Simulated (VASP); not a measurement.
# Be3Si2 in VASP: notebook

One sheet, Be3Si2, is run at these levels: PBE; tasks: single point.

Everything below comes from runs of VASP 6.6.1. Logs are shortened: lines on timing, memory, paths and dates and some standing lists are left out, and cuts for length are marked.

## Step 1: The sheet as given

The cell holds a sheet with vacuum, 5 atoms: a = 7.352 Å, b = 7.352 Å, c = 23.800 Å, α = 90.00°, β = 90.00°, γ = 120.00°.

The cell was built by a generator and needn't be a form met in nature.

## Step 2: Single point, PBE

INCAR

```
SYSTEM = Be3Si2
PREC     = Accurate       ! precision mode
ENCUT    = 520            ! plane-wave cutoff, eV
EDIFF    = 1E-6           ! SCF threshold, eV
ISMEAR   = 0              ! smearing method
SIGMA    = 0.1            ! smearing width, eV
LREAL    = .False.        ! projectors in reciprocal space
LASPH    = .True.         ! aspherical terms in the spheres
NELM     = 100            ! most SCF steps
ALGO     = Fast           ! electronic algorithm
ISIF     = 2              ! what is computed and relaxed
LWAVE    = .False.        ! write WAVECAR
LCHARG   = .True.         ! write CHGCAR
LDIPOL   = .True.       
IDIPOL   = 3            
DIPOL    = 0.5 0.5 0.294
GGA      = PE             ! functional
LELF     = .True.         ! ELF
LVHAR    = .True.       
LVACPOTAV= .True.       
NBANDS   = 15             ! bands
```

KPOINTS

```
regular mesh
0
Gamma
  6 6 1
  0 0 0
```

POSCAR

```
Be3Si2
1.0
    6.3668604054     -3.6759085689      0.0000000000
    0.0000000000      7.3518171379      0.0000000000
    0.0000000000      0.0000000000     23.8000000000
Be Si
3 2
Direct
    0.3333333333      0.1666849010      0.2941176471
   -0.1666484324      0.6666666667      0.2941176471
    0.8333150990      0.1666484324      0.2941176471
    0.0000000000      0.0000000000      0.2941176471
    0.6666666667      0.3333333333      0.2941176471
```

Potentials or basis: VASP PAW PBE potentials, release 64 (Be, Si).

Launch:

```
$ cat potpaw_PBE.64/Be/POTCAR potpaw_PBE.64/Si/POTCAR > POTCAR
$ mpirun -np 1 vasp_std > vasp.out
```

OUTCAR:

```text
SYSTEM = Be3Si2
   PREC = Accurate
   ENCUT = 520
   EDIFF = 1E-6
   ISMEAR = 0
   LREAL = .False.
   LASPH = .True.
   NELM = 100
   ISIF = 2
   GGA = PE

 ion  position               nearest neighbor table
   1  0.333  0.167  0.294-   4 2.12   5 2.12
   2  0.833  0.667  0.294-   4 2.12   5 2.12
   3  0.833  0.167  0.294-   5 2.12   4 2.12
   4  0.000  0.000  0.294-   1 2.12   2 2.12   3 2.12
   5  0.667  0.333  0.294-   3 2.12   1 2.12   2 2.12

  LATTYP: Found a hexagonal cell.
 ALAT       =     7.3518171379
 C/A-ratio  =     3.2372948828

  Lattice vectors:

 A1 = (   6.3668604054,  -3.6759085689,   0.0000000000)
 A2 = (   0.0000000000,   7.3518171379,   0.0000000000)
 A3 = (   0.0000000000,   0.0000000000,  23.8000000000)

Analysis of symmetry for initial positions (statically):
=====================================================================
 Subroutine PRICEL returns:
 Original cell was already a primitive cell.

 Routine SETGRP: Setting up the symmetry group for a
 hexagonal supercell.

 Subroutine GETGRP returns: Found 12 space group operations
 (whereof  3 operations were pure point group operations)
 out of a pool of 24 trial point group operations.

The static configuration has the point symmetry C_3 .
 The point group associated with its full space group is D_3h.

Analysis of symmetry for dynamics (positions and initial velocities):
=====================================================================
 Subroutine PRICEL returns:
 Original cell was already a primitive cell.

 Routine SETGRP: Setting up the symmetry group for a
 hexagonal supercell.

 Subroutine GETGRP returns: Found 12 space group operations
 (whereof  3 operations were pure point group operations)
 out of a pool of 24 trial point group operations.

The dynamic configuration has the point symmetry C_3 .
 The point group associated with its full space group is D_3h.

 Subroutine INISYM returns: Found 12 space group operations
 (whereof  3 operations are pure point group operations),
 and found     1 'primitive' translations

----------------------------------------------------------------------------------------

                                     Primitive cell

  volume of cell :    1114.0302

  direct lattice vectors                    reciprocal lattice vectors
     6.366860405 -3.675908569  0.000000000     0.157063283  0.000000000  0.000000000
     0.000000000  7.351817138  0.000000000     0.078531642  0.136020793  0.000000000
     0.000000000  0.000000000 23.800000000     0.000000000  0.000000000  0.042016807

  length of vectors
     7.351817138  7.351817138 23.800000000     0.157063283  0.157063283  0.042016807

  position of ions in fractional coordinates (direct lattice)
     0.333333333  0.166684901  0.294117647
     0.833351568  0.666666667  0.294117647
     0.833315099  0.166648432  0.294117647
     0.000000000  0.000000000  0.294117647
     0.666666667  0.333333333  0.294117647

  ion indices of the primitive-cell ions
   primitive index   ion index
                 1           1
                 2           2
                 3           3
                 4           4
                 5           5

----------------------------------------------------------------------------------------

 KPOINTS: regular mesh

Automatic generation of k-mesh.
 Grid dimensions read from file:
 generate k-points for:    6    6    1

 Generating k-lattice:

  Cartesian coordinates                     Fractional coordinates (reciprocal lattice)
     0.026177214  0.000000000  0.000000000     0.166666667  0.000000000  0.000000000
     0.013088607  0.022670132  0.000000000     0.000000000  0.166666667  0.000000000
     0.000000000  0.000000000  0.042016807     0.000000000  0.000000000  1.000000000

  Length of vectors
     0.026177214  0.026177214  0.042016807

  Shift w.r.t. Gamma in fractional coordinates (k-lattice)
     0.000000000  0.000000000  0.000000000

 Subroutine IBZKPT returns following result:
 ===========================================

 Found      7 irreducible k-points:

 Following reciprocal coordinates:
            Coordinates               Weight
  0.000000  0.000000  0.000000      1.000000
  0.166667  0.000000  0.000000      6.000000
  0.333333  0.000000  0.000000      6.000000
  0.500000  0.000000  0.000000      3.000000
  0.166667  0.166667  0.000000      6.000000
  0.333333  0.166667  0.000000     12.000000
  0.333333  0.333333  0.000000      2.000000
   k-points           NKPTS =      7   k-points in BZ     NKDIM =      7   number of bands    NBANDS=     15
   number of dos      NEDOS =    301   number of ions     NIONS =      5
   total plane-waves  NPLWV = 564480
   dimension x,y,z NGX =    56 NGY =   56 NGZ =  180
   dimension x,y,z NGXF=   112 NGYF=  112 NGZF=  360
   ions per type =               3   2
   NGX,Y,Z   is equivalent  to a cutoff of  12.66, 12.66, 12.57 a.u.
   NGXF,Y,Z  is equivalent  to a cutoff of  25.33, 25.33, 25.15 a.u.
 SYSTEM =  Be3Si2
   PREC   = accura    normal or accurate (medium, high low for compatibility)
   ISTART =      0    job   : 0-new  1-cont  2-samecut
   ICHARG =      2    charge: 1-file 2-atom 10-const
   ISPIN  =      1    spin polarized calculation?
   LNONCOLLINEAR =      F non collinear calculations
   LSORBIT =      F    spin-orbit coupling
   LASPH  =      T    aspherical Exc in radial PAW
   ENCUT  =  520.0 eV  38.22 Ry    6.18 a.u.  13.67 13.67 44.25*2*pi/ulx,y,z
   NELM   =    100;   NELMIN=  2; NELMDL= -5     # of ELM steps
   EDIFF  = 0.1E-05   stopping-criterion for ELM
   LREAL  =      F    real-space projection
   EDIFFG = 0.1E-04   stopping-criterion for IOM
   NSW    =      0    number of steps for IOM
   IBRION =     -1    ionic relax: 0-MD 1-quasi-New 2-CG
   NFREE  =      0    steps in history (QN), initial steepest desc. (CG)
   ISIF   =      2    stress and relaxation
   ISYM   =      2    0-nonsym 1-usesym 2-fastsym
   POTIM  = 0.5000    time-step for ionic-motion
   TEBEG  =    0.0;   TEEND  =   0.0 temperature during run
   PSTRESS=    0.0 pullay stress
   NELECT =      14.0000    total number of electrons
   NUPDOWN=      -1.0000    fix difference up-down
   EMIN   =  10.00;   EMAX   =-10.00  energy-range for DOS
   EFERMI =   0.00;   METHOD = LEGACY
   ISMEAR =     0;   SIGMA  =   0.10  broadening in eV -4-tet -1-fermi 0-gaus
   EFERMI_NEDOS =   21; number of points for ismear=-14 and -15
   IALGO  =     68    algorithm
   IMIX   =      4    mixing-type and parameters
     AMIX     =   0.40;   BMIX     =  1.00
     AMIX_MAG =   1.60;   BMIX_MAG =  1.00
  volume/ion in A,a.u.               =     222.81      1503.57
  Fermi-wavevector in a.u.,A,eV,Ry     =   0.380614  0.719257  1.971039  0.144867
  Thomas-Fermi vector in A             =   1.315517
   LORBIT       =      0    0 simple, 1 ext, 2 COOP (PROOUT), +10 PAW based schemes
   GGA     = PE    functional components
   LHFCALC =     F    Hartree Fock is set to
   AEXX    =    0.0000 exact exchange contribution
   IVDW    =     0    specifies the selected vdW correction
   LEPSILON=     F    determine dielectric tensor
   LRPA    =     F    only Hartree local field effects (RPA)
 non-spin polarized calculation
 RMM-DIIS sequential band-by-band and
 Gauss-broadening in eV      SIGMA  =   0.10
  energy-cutoff  :      520.00
  volume of cell :     1114.03
 maximum number of plane-waves:     30023
 NGX is ok and might be reduce to    56
   NGX = 27   NGY = 27   NGZ = 89

 dipolmoment           0.000000      0.000000     -0.000002 electrons x Angstroem

 number of electron      14.0000000 magnetization

 dipolmoment           0.000000      0.000000      0.000003 electrons x Angstroem

 Free energy of the ion-electron system (eV)
  ---------------------------------------------------
  ext. energy  EPLUGINS =         0.00000000
  ---------------------------------------------------
  free energy    TOTEN  =       -15.33777516 eV

  energy without entropy =      -15.33140924  energy(sigma->0) =      -15.33459220

 E-fermi :  -4.1972     XC(G=0):  -1.3113

 val. band max:       -4.1974196230   @ k =   0.3333   0.3333   0.0000
 cond. band min:      -3.9223986681   @ k =   0.5000   0.0000   0.0000
 fundamental gap:      0.2750209549
 Fermi energy:        -4.1971752308

 k-point     1 :       0.0000    0.0000    0.0000
  band No.  band energies     occupation
      1     -11.3560      2.00000
      2     -10.7513      2.00000
      3      -6.6720      2.00000
      4      -6.6720      2.00000
      5      -5.4404      2.00000
      6      -5.4404      2.00000
      7      -4.8312      2.00000
      8      -2.9963      0.00000
      9      -1.3845      0.00000
     10      -1.3845      0.00000
     11      -1.2626      0.00000
     12      -1.2626      0.00000
     13      -0.9356      0.00000
     14       0.3108      0.00000
     15       1.0210      0.00000
[... 91 lines left out ...]
 k-point     7 :       0.3333    0.3333    0.0000
  band No.  band energies     occupation
      1     -11.0806      2.00000
      2     -11.0806      2.00000
      3      -6.9144      2.00000
      4      -6.0318      2.00000
      5      -6.0318      2.00000
      6      -4.9530      2.00000
      7      -4.1974      1.00276
      8      -4.1974      1.00276
      9      -2.1445      0.00000
     10      -1.4280      0.00000
     11      -0.9138      0.00000
     12      -0.9138      0.00000
     13       0.6963      0.00000
     14       0.6987      0.00000
     15       0.9313      0.00000

------------------------ aborting loop because EDIFF is reached ----------------------------------------

 vacuum level on the upper side and lower side of the slab       (xc-potential included)        -0.120        -0.119

  FORCE on cell =-STRESS in cart. coord.  units (eV):
  Direction    XX          YY          ZZ          XY          YZ          ZX
  --------------------------------------------------------------------------------------
  -------------------------------------------------------------------------------------
  Total        0.0019981      0.0019981     -0.0053461      0.0000000     -0.0000000     -0.0000000
  in kB        0.0028737      0.0028737     -0.0076886      0.0000000     -0.0000000     -0.0000000
  external PRESSURE =      -0.0006471 kB  Pullay stress =       0.0000000 kB

 VOLUME and BASIS-vectors are now :
 -----------------------------------------------------------------------------
  energy-cutoff  :      520.00
  volume of cell :     1114.03
      direct lattice vectors                 reciprocal lattice vectors
     6.366860405 -3.675908569  0.000000000     0.157063283  0.000000000  0.000000000
     0.000000000  7.351817138  0.000000000     0.078531642  0.136020793  0.000000000
     0.000000000  0.000000000 23.800000000     0.000000000  0.000000000  0.042016807

 POSITION                                       TOTAL-FORCE (eV/Angst)
 -----------------------------------------------------------------------------------
      2.12229      0.00013      7.00000        -0.000000     -0.000095      0.000000
      5.30583      1.83789      7.00000        -0.000083      0.000048     -0.000000
      5.30560     -1.83802      7.00000         0.000083      0.000048     -0.000000
      0.00000      0.00000      7.00000        -0.000000     -0.000000      0.000000
      4.24457     -0.00000      7.00000        -0.000000     -0.000000     -0.000000
 -----------------------------------------------------------------------------------
    total drift:                                0.000000     -0.000000      0.000006

  FREE ENERGIE OF THE ION-ELECTRON SYSTEM (eV)
  ---------------------------------------------------
  free  energy   TOTEN  =       -15.3377751603 eV

  energy  without entropy=      -15.3314092399  energy(sigma->0) =      -15.33459220

 vacuum level on the upper side and lower side of the slab         0.659         0.659
```

It took 3 min on 1 thread of Intel Xeon 6975P-C (Granite Rapids), shared host; peak memory 1.1 GiB.

What came out:

```
Free energy                     : -15.3378 eV
Band gap on the k mesh          : none (metal or under the smearing width)
Work function of the upper face : 4.86 eV
Work function of the lower face : 4.86 eV
```

Levels at points of the mesh, in eV from the Fermi level:
```tsv
k point	band 4	band 5	band 6	band 7	band 8	band 9	band 10	band 11
(0.00, 0.00, 0.00)	-2.47	-1.24	-1.24	-0.63	1.20	2.81	2.81	2.93
(0.50, 0.00, 0.00)	-2.25	-1.41	-0.90	-0.24	0.27	2.20	2.78	2.85
```

## Step 3: Single point, PBE

INCAR

```
PREC = Accurate
ENCUT = 520
EDIFF = 1E-6
ISMEAR = 0
SIGMA = 0.1
LREAL = F
LASPH = T
NELM = 100
ALGO = Normal
ISIF = 2
LWAVE = F
LCHARG = F
LDIPOL = T
IDIPOL = 3
DIPOL = 0.5 0.5 0.294
GGA = PE
NBANDS = 15
```

KPOINTS

```
regular mesh
0
Gamma
  6 6 1
```

POSCAR is that of step 2.

Potentials or basis: VASP PAW PBE potentials, release 64 (Be, Si).

Launch:

```
$ cat potpaw_PBE.64/Be/POTCAR potpaw_PBE.64/Si/POTCAR > POTCAR
$ mpirun -np 1 vasp_std > vasp.out
```

Run time: 2.8 min. Hardware: 1 thread of Intel Xeon 6975P-C (Granite Rapids), shared host; peak memory 1 GiB.

Results (log left out):

```
Free energy            : -15.3378 eV
Band gap on the k mesh : none (metal or under the smearing width)
```

Levels at points of the mesh, in eV from the Fermi level:
```
           k point  band 3  band 4  band 5  band 6  band 7  band 8  band 9  band 10  band 11  band 12
(0.00, 0.00, 0.00)   -2.47   -2.47   -1.24   -1.24   -0.63    1.20    2.81     2.81     2.93     2.93
(0.50, 0.00, 0.00)   -2.62   -2.25   -1.41   -0.90   -0.24    0.27    2.20     2.78     2.85     4.01
```

## Step 4: Single point, PBE

INCAR

```
  ALGO = Normal
  DIPOL = 0.5 0.5 0.294
  EDIFF = 1E-7
  ENCUT = 520
  GGA = PE
  IDIPOL = 3
  ISIF = 2
  ISMEAR = 0
  LASPH = True
  LCHARG = False
  LDIPOL = True
  LREAL = False
  LWAVE = False
  NBANDS = 15
  NELM = 100
  PREC = Accurate
  SIGMA = 0.1
```

KPOINTS

```
k-points
0
Gamma
  6 6 1
```

POSCAR

```
Be3Si2
1.0
    6.3640596610     -3.6742915584      0.0000000000
    0.0000000000      7.3485831169      0.0000000000
    0.0000000000      0.0000000000     23.8000000000
Be Si
3 2
Direct
    0.3333333333      0.1689764695      0.2941176471
   -0.1643568638      0.6666666667      0.2941176471
    0.8310235305      0.1643568638      0.2941176471
    0.0000000000      0.0000000000      0.2941176471
    0.6666666667      0.3333333333      0.2941176471
```

Launch:

```
$ cat potpaw_PBE.64/Be/POTCAR potpaw_PBE.64/Si/POTCAR > POTCAR
$ mpirun -np 1 vasp_std > vasp.out
```

Run time: 3.1 min. Hardware: 1 thread of Intel Xeon 6975P-C (Granite Rapids), shared host; peak memory 0.99 GiB.

Results (log left out):

| Property | Result |
| --- | --- |
| Free energy | -15.3374 eV |
| Largest force | 0.012 eV/Å |
| Band gap on the k mesh | none (metal or under the smearing width) |

Forces on the atoms (eV/Å):
```
Be   0.000 -0.012  0.000
Be  -0.010  0.006  0.000
Be   0.010  0.006  0.000
Si   0.000  0.000  0.000
Si   0.000  0.000  0.000
```

Levels at points of the mesh, in eV from the Fermi level:
```csv
k point,band 5,band 6,band 7,band 8,band 9,band 10
"(0.00, 0.00, 0.00)",-1.24,-1.24,-0.63,1.20,2.81,2.81
"(0.50, 0.00, 0.00)",-1.41,-0.90,-0.24,0.28,2.20,2.78
```
